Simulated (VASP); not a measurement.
A 71-atom supercell of AlN (wurtzite) holds Al vacancy in charge state +0. It is relaxed twice with PBE, with the total moment held at 1 and at 3 μB, and each geometry then gets a single-point HSE06 run at the same moment. All values below come from HSE06 screened hybrid, VASP's PBE PAW potentials (set 64) (plane waves; VASP). Run with PREC = Normal, LREAL = Auto, ISYM = 0, EDIFF = 1E-5, 400 eV cut-off, 1×1×1 Γ-centred mesh, Gaussian smearing of 0.050 eV, potentials Al N.

The supercell is sampled at Γ alone, which is coarse: total energies, pressure and levels can be off, energies of defects by several tenths of an eV.

**Question.** Which spin state lies lower, and by how much?

**Answer.** The state with 3 μB lies lower, by 0.16 eV.

The cell is a supercell with a defect, built from AlN (wurtzite). The cell's shape and the atoms' positions come from PBE, and HSE06 forces of up to 0.44 eV/Å remain, so relaxing in HSE06 could shift the splitting.
